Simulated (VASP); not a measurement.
These are PBE GGA, VASP's PBE PAW potentials (set 64) (plane waves; VASP) values and carry that method's errors.

The input files of a VASP run:

### POSCAR
```
Ti36H less a layer
1.0
  8.7656683392   0.0000000000   0.0000000000
  4.3828341696   7.5912916344   0.0000000000
  0.0000000000   0.0000000000  20.8060005416
Ti H
27 1
direct
  0.0000000000   0.0000000000   0.4443390000
  0.3333330000   0.0000000000   0.4443390000
  0.6666670000   0.0000000000   0.4443390000
  0.0000000000   0.3333330000   0.4443390000
  0.3333330000   0.3333330000   0.4443390000
  0.6666670000   0.3333330000   0.4443390000
  0.0000000000   0.6666670000   0.4443390000
  0.3333330000   0.6666670000   0.4443390000
  0.6666670000   0.6666670000   0.4443390000
 -0.1111110000   0.2222220000   0.5556610000
  0.2222220000   0.2222220000   0.5556610000
  0.5555560000   0.2222220000   0.5556610000
 -0.1111110000   0.5555560000   0.5556610000
  0.2222220000   0.5555560000   0.5556610000
  0.5555560000   0.5555560000   0.5556610000
 -0.1111110000   0.8888890000   0.5556610000
  0.2222220000   0.8888890000   0.5556610000
  0.5555560000   0.8888890000   0.5556610000
  0.0000000000   0.0000000000   0.6669840000
  0.3333330000   0.0000000000   0.6669840000
  0.6666670000   0.0000000000   0.6669840000
  0.0000000000   0.3333330000   0.6669840000
  0.3333330000   0.3333330000   0.6669840000
  0.6666670000   0.3333330000   0.6669840000
  0.0000000000   0.6666670000   0.6669840000
  0.3333330000   0.6666670000   0.6669840000
  0.6666670000   0.6666670000   0.6669840000
  0.5555560000   0.5555560000   0.7233210000
```

File KPOINTS:
```
Automatic mesh
0
Monkhorst Pack
 2 2 1
```

INCAR:
```
# general
SYSTEM  = Ti36H less a layer
PREC    = Normal
ENCUT   = 400
LREAL   = Auto
LASPH   = T
ISYM    = 0

# electronic loop
EDIFF   = 1E-5
NELM    = 100
NELMIN  = 4
ALGO    = Fast
LMAXMIX = 4

# smearing
ISMEAR  = 1
SIGMA   = 0.1

# functional
GGA     = PE

# ions
IBRION  = 2
NSW     = 60
ISIF    = 2
EDIFFG  = -0.03

# output
LWAVE   = F
LCHARG  = F
```

POTCAR, in this order: Ti H (PBE.64 set). Program: vasp_std.

The resulting files:

OSZICAR:
```
...
RMM:   7    -0.197454532180E+03    0.58801E-03   -0.15958E-02  1070   0.359E-01    0.162E-01
RMM:   8    -0.197454334863E+03    0.19732E-03   -0.56268E-03  1062   0.207E-01    0.101E-01
RMM:   9    -0.197454216216E+03    0.11865E-03   -0.15162E-03   976   0.127E-01    0.558E-02
RMM:  10    -0.197454177668E+03    0.38548E-04   -0.53499E-04  1012   0.699E-02    0.281E-02
RMM:  11    -0.197454189072E+03   -0.11405E-04   -0.30253E-04  1093   0.439E-02    0.228E-02
RMM:  12    -0.197454192330E+03   -0.32581E-05   -0.97240E-05   889   0.291E-02
   4 F= -.19745419E+03 E0= -.19744473E+03  d E =-.450815E+00
       N       E                     dE             d eps       ncg     rms          rms(c)
DAV:   1    -0.197530942129E+03   -0.76753E-01   -0.93865E+00   828   0.913E+00    0.111E+00
RMM:   2    -0.197616925061E+03   -0.85983E-01   -0.11612E+00   969   0.376E+00    0.227E+00
RMM:   3    -0.197524120218E+03    0.92805E-01   -0.23987E-01   842   0.228E+00    0.125E+00
RMM:   4    -0.197512784258E+03    0.11336E-01   -0.15147E-01  1016   0.855E-01    0.777E-01
RMM:   5    -0.197518994180E+03   -0.62099E-02   -0.14546E-01  1065   0.101E+00    0.823E-01
RMM:   6    -0.197509377139E+03    0.96170E-02   -0.63130E-02   953   0.811E-01    0.416E-01
RMM:   7    -0.197507198687E+03    0.21785E-02   -0.32433E-02  1071   0.501E-01    0.265E-01
RMM:   8    -0.197506192678E+03    0.10060E-02   -0.10062E-02  1025   0.295E-01    0.134E-01
RMM:   9    -0.197506121698E+03    0.70979E-04   -0.38688E-03  1058   0.178E-01    0.798E-02
RMM:  10    -0.197506046020E+03    0.75679E-04   -0.12063E-03   994   0.113E-01    0.453E-02
RMM:  11    -0.197506085911E+03   -0.39892E-04   -0.86121E-04  1114   0.768E-02    0.452E-02
RMM:  12    -0.197506052554E+03    0.33357E-04   -0.19050E-04   932   0.478E-02    0.242E-02
RMM:  13    -0.197506058389E+03   -0.58343E-05   -0.15112E-04   967   0.253E-02    0.172E-02
RMM:  14    -0.197506058110E+03    0.27899E-06   -0.35724E-05   620   0.173E-02
   5 F= -.19750606E+03 E0= -.19750043E+03  d E =-.518658E-01
       N       E                     dE             d eps       ncg     rms          rms(c)
DAV:   1    -0.197506886434E+03   -0.82805E-03   -0.11854E-01   984   0.103E+00    0.126E-01
RMM:   2    -0.197508119437E+03   -0.12330E-02   -0.15878E-02   975   0.429E-01    0.265E-01
RMM:   3    -0.197506922687E+03    0.11968E-02   -0.33672E-03   850   0.262E-01    0.156E-01
RMM:   4    -0.197506663680E+03    0.25901E-03   -0.20784E-03   993   0.103E-01    0.846E-02
RMM:   5    -0.197506762053E+03   -0.98372E-04   -0.19403E-03  1063   0.117E-01    0.924E-02
RMM:   6    -0.197506659799E+03    0.10225E-03   -0.82227E-04   951   0.921E-02    0.479E-02
RMM:   7    -0.197506632681E+03    0.27118E-04   -0.41436E-04  1062   0.565E-02    0.328E-02
RMM:   8    -0.197506617001E+03    0.15680E-04   -0.12515E-04   907   0.337E-02    0.170E-02
RMM:   9    -0.197506616650E+03    0.35166E-06   -0.54308E-05   706   0.218E-02
   6 F= -.19750662E+03 E0= -.19750136E+03  d E =-.524243E-01
       N       E                     dE             d eps       ncg     rms          rms(c)
DAV:   1    -0.197514829363E+03   -0.82124E-02   -0.69164E-01   888   0.252E+00    0.342E-01
RMM:   2    -0.197577567297E+03   -0.62738E-01   -0.20154E-01  1031   0.123E+00    0.174E+00
RMM:   3    -0.197514136709E+03    0.63431E-01   -0.54492E-02   890   0.834E-01    0.451E-01
RMM:   4    -0.197513169815E+03    0.96689E-03   -0.37798E-02  1037   0.441E-01    0.184E-01
RMM:   5    -0.197513684650E+03   -0.51483E-03   -0.11645E-02  1098   0.286E-01    0.171E-01
RMM:   6    -0.197513347841E+03    0.33681E-03   -0.44435E-03  1005   0.205E-01    0.104E-01
RMM:   7    -0.197513280130E+03    0.67710E-04   -0.22710E-03  1027   0.141E-01    0.721E-02
RMM:   8    -0.197513215698E+03    0.64433E-04   -0.63730E-04   970   0.806E-02    0.385E-02
RMM:   9    -0.197513203757E+03    0.11940E-04   -0.25666E-04  1001   0.485E-02    0.214E-02
RMM:  10    -0.197513202903E+03    0.85418E-06   -0.11394E-04   903   0.288E-02    0.130E-02
RMM:  11    -0.197513206062E+03   -0.31589E-05   -0.56737E-05   728   0.220E-02
   7 F= -.19751321E+03 E0= -.19750763E+03  d E =-.658941E-02
       N       E                     dE             d eps       ncg     rms          rms(c)
DAV:   1    -0.197514483031E+03   -0.12801E-02   -0.17618E-01   888   0.127E+00    0.175E-01
RMM:   2    -0.197531417642E+03   -0.16935E-01   -0.53495E-02  1031   0.633E-01    0.912E-01
RMM:   3    -0.197514386914E+03    0.17031E-01   -0.14930E-02   899   0.432E-01    0.234E-01
RMM:   4    -0.197514028934E+03    0.35798E-03   -0.95627E-03  1031   0.227E-01    0.927E-02
RMM:   5    -0.197514174731E+03   -0.14580E-03   -0.31387E-03  1106   0.146E-01    0.879E-02
RMM:   6    -0.197514083252E+03    0.91478E-04   -0.11659E-03  1002   0.104E-01    0.530E-02
RMM:   7    -0.197514067544E+03    0.15708E-04   -0.60817E-04  1037   0.719E-02    0.374E-02
RMM:   8    -0.197514049847E+03    0.17697E-04   -0.17006E-04   939   0.414E-02    0.204E-02
RMM:   9    -0.197514046232E+03    0.36149E-05   -0.63038E-05   796   0.247E-02
   8 F= -.19751405E+03 E0= -.19750830E+03  d E =-.742958E-02
       N       E                     dE             d eps       ncg     rms          rms(c)
DAV:   1    -0.197515664321E+03   -0.16145E-02   -0.13234E-01   878   0.114E+00    0.108E-01
RMM:   2    -0.197516735952E+03   -0.10716E-02   -0.10384E-02   999   0.323E-01    0.238E-01
RMM:   3    -0.197515891055E+03    0.84490E-03   -0.22638E-03   872   0.195E-01    0.147E-01
RMM:   4    -0.197515635951E+03    0.25510E-03   -0.19633E-03  1057   0.102E-01    0.651E-02
RMM:   5    -0.197515689372E+03   -0.53421E-04   -0.13650E-03  1068   0.103E-01    0.680E-02
RMM:   6    -0.197515584214E+03    0.10516E-03   -0.58977E-04   937   0.867E-02    0.354E-02
RMM:   7    -0.197515583002E+03    0.12119E-05   -0.31079E-04  1064   0.449E-02    0.232E-02
RMM:   8    -0.197515576545E+03    0.64564E-05   -0.70289E-05   802   0.266E-02
   9 F= -.19751558E+03 E0= -.19750963E+03  d E =-.153031E-02
       N       E                     dE             d eps       ncg     rms          rms(c)
DAV:   1    -0.197516389761E+03   -0.80676E-03   -0.24328E-01   828   0.154E+00    0.146E-01
RMM:   2    -0.197518400389E+03   -0.20106E-02   -0.19309E-02  1005   0.433E-01    0.325E-01
RMM:   3    -0.197516788957E+03    0.16114E-02   -0.41320E-03   868   0.263E-01    0.196E-01
RMM:   4    -0.197516367358E+03    0.42160E-03   -0.36429E-03  1064   0.137E-01    0.885E-02
RMM:   5    -0.197516484297E+03   -0.11694E-03   -0.26096E-03  1076   0.140E-01    0.952E-02
RMM:   6    -0.197516279938E+03    0.20436E-03   -0.11937E-03   954   0.121E-01    0.508E-02
RMM:   7    -0.197516277633E+03    0.23044E-05   -0.60982E-04  1086   0.615E-02    0.345E-02
RMM:   8    -0.197516263180E+03    0.14454E-04   -0.14237E-04   936   0.368E-02    0.205E-02
RMM:   9    -0.197516257616E+03    0.55638E-05   -0.52334E-05   734   0.225E-02
  10 F= -.19751626E+03 E0= -.19751006E+03  d E =-.221138E-02
       N       E                     dE             d eps       ncg     rms          rms(c)
DAV:   1    -0.197517147509E+03   -0.88433E-03   -0.14726E-01   848   0.121E+00    0.116E-01
RMM:   2    -0.197523886996E+03   -0.67395E-02   -0.21864E-02  1053   0.381E-01    0.579E-01
RMM:   3    -0.197517150040E+03    0.67370E-02   -0.59789E-03   900   0.267E-01    0.144E-01
RMM:   4    -0.197517109378E+03    0.40662E-04   -0.45087E-03  1075   0.147E-01    0.605E-02
RMM:   5    -0.197517194282E+03   -0.84904E-04   -0.16620E-03  1128   0.103E-01    0.738E-02
RMM:   6    -0.197517089970E+03    0.10431E-03   -0.67969E-04   964   0.878E-02    0.432E-02
RMM:   7    -0.197517097438E+03   -0.74679E-05   -0.46169E-04  1119   0.479E-02    0.364E-02
RMM:   8    -0.197517076678E+03    0.20760E-04   -0.81541E-05   845   0.309E-02    0.209E-02
RMM:   9    -0.197517073277E+03    0.34005E-05   -0.44127E-05   653   0.176E-02
  11 F= -.19751707E+03 E0= -.19751087E+03  d E =-.815661E-03
```

OUTCAR:
```
------------------------ aborting loop because EDIFF is reached ----------------------------------------
  FORCE on cell =-STRESS in cart. coord.  units (eV):
  Direction    XX          YY          ZZ          XY          YZ          ZX
  --------------------------------------------------------------------------------------
  Total       -7.7488534     -7.7460330     -0.4541823      0.0002670     -0.0010264     -0.0001004
  in kB       -8.9672383     -8.9639745     -0.5255953      0.0003089     -0.0011877     -0.0001162
  external PRESSURE =      -6.1522694 kB  Pullay stress =       0.0000000 kB
  volume of cell :     1384.49
      direct lattice vectors                 reciprocal lattice vectors
     8.765668339  0.000000000  0.000000000     0.114081432 -0.065864944  0.000000000
     4.382834170  7.591291634  0.000000000     0.000000000  0.131729888  0.000000000
     0.000000000  0.000000000 20.806000542     0.000000000  0.000000000  0.048063057
 POSITION                                       TOTAL-FORCE (eV/Angst)
 -----------------------------------------------------------------------------------
      0.00074      0.00049      9.35898        -0.004501     -0.002826      0.009451
      7.30479      7.56480      9.36823         0.000084     -0.005349      0.005319
      5.84307      0.00043      9.35888         0.004550     -0.002681      0.009323
     10.20371      2.54366      9.36831        -0.004643      0.002729      0.005322
      4.40581      2.54363      9.36828         0.004649      0.002641      0.005477
      7.30471      2.52418      9.35205        -0.000002     -0.008848     -0.000644
      2.92185      5.05997      9.35889         0.000141      0.005372      0.009267
      5.83842      5.06393      9.35206        -0.007768      0.004533     -0.000555
      8.77107      5.06397      9.35212         0.007719      0.004505     -0.000524
      8.75902      1.68298     11.57125         0.005235     -0.004423      0.007901
      2.92186      1.68690     11.52344         0.000035     -0.000051     -0.018521
      5.85043      1.68287     11.57126        -0.005145     -0.004364      0.007335
     10.22685      4.22513     11.57123         0.006056     -0.001721      0.008061
      4.38263      4.22514     11.57122        -0.006009     -0.001623      0.007798
      7.30473      4.21732     11.51688        -0.000015     -0.000045     -0.004961
     11.68752      6.74777     11.56055         0.000191      0.000116      0.005242
      5.83708      6.74410     11.57123        -0.001653      0.006110      0.008077
      8.77249      6.74418     11.57125         0.001590      0.006096      0.007779
     13.14283      7.58801     13.77353        -0.004991     -0.002810     -0.003555
      2.92187      0.00562     13.75728         0.000055      0.017200     -0.002926
     10.23226      7.58803     13.77339         0.004389     -0.002453     -0.000970
      1.46581      2.52763     13.75722         0.014815     -0.008485     -0.002934
      4.37795      2.52765     13.75723        -0.014865     -0.008573     -0.003144
      7.30463      2.59801     13.80314         0.000126      0.004691     -0.023384
     11.68756      5.06747     13.77335         0.000006      0.004896     -0.000829
      5.90226      5.02708     13.80315         0.004117     -0.002275     -0.023462
      8.70711      5.02714     13.80310        -0.004149     -0.002450     -0.023525
      7.30474      4.21739     14.93135        -0.000017      0.000085      0.013583
 -----------------------------------------------------------------------------------
    total drift:                               -0.000563     -0.000307     -0.003365
  FREE ENERGIE OF THE ION-ELECTRON SYSTEM (eV)
  ---------------------------------------------------
  free  energy   TOTEN  =      -197.5170732772 eV

  energy  without entropy=     -197.4984595402  energy(sigma->0) =     -197.51086870

 reached required accuracy - stopping structural energy minimisation
```
(Selected blocks of OUTCAR.)

CONTCAR:
```
Ti36H less a layer
   1.00000000000000
     8.7656683391999994    0.0000000000000000    0.0000000000000000
     4.3828341695999997    7.5912916344000001    0.0000000000000000
     0.0000000000000000    0.0000000000000000   20.8060005415999996
  Ti              H
    27     1
Direct
     0.0000517655845844    0.0000650211321480    0.4498212766047985
     0.3350855947133711    0.9965105522584097    0.4502655784239967
     0.6665575499442595    0.0000565698638557    0.4498164212040335
     0.9965152858009234    0.3350760883121015    0.4502694243163262
     0.3350848226079574    0.3350719432487879    0.4502683029772140
     0.6670765863166371    0.3325100409796330    0.4494879649027186
     0.0000545342284704    0.6665491125742510    0.4498168130756621
     0.3325202391124839    0.6670704848839234    0.4494886761309761
     0.6670783441622700    0.6670762870854198    0.4494915091446600
     0.8883920788158634    0.2216990927334821    0.5561498572076150
     0.2222225174565864    0.2222151017061801    0.5538515302752954
     0.5565835885354008    0.2216836669342047    0.5561502954741153
     0.8884061580908412    0.5565753160802263    0.5561487293980548
     0.2216879201777582    0.5565774714493092    0.5561482440102934
     0.5555601382099544    0.5555470082005810    0.5535365894515262
     0.8888882352821161    0.8888826807457066    0.5556351908163339
     0.2217022959199985    0.8883998281265404    0.5561485023936305
     0.5565727002919834    0.8884106463381296    0.5561496780934574
     0.9995686813542246    0.9995672431704694    0.6619978042547618
     0.3329605040438836    0.0007407104804379    0.6612168915422270
     0.6675261390480955    0.9995700936438580    0.6619912752411226
     0.0007395449238091    0.3329640673648896    0.6612141851754777
     0.3329594399108351    0.3329671505467192    0.6612145615326976
     0.6622051420453308    0.3422351085940880    0.6634213373395568
     0.9995644299078826    0.6675379059849724    0.6619892762114326
     0.3422294404436785    0.6622168361280367    0.6634216899208092
     0.6622068977548827    0.6622245481268730    0.6634190418474877
     0.5555564253159321    0.5555564233067805    0.7176463530337114
```

The cell holds a wide vacuum, so values per volume refer to the whole cell.

The cell is a thin slab with vacuum, built from Ti (hcp): H adatom in a threefold hollow site of the close-packed face, directly above a Ti atom of the second layer (the hcp hollow).
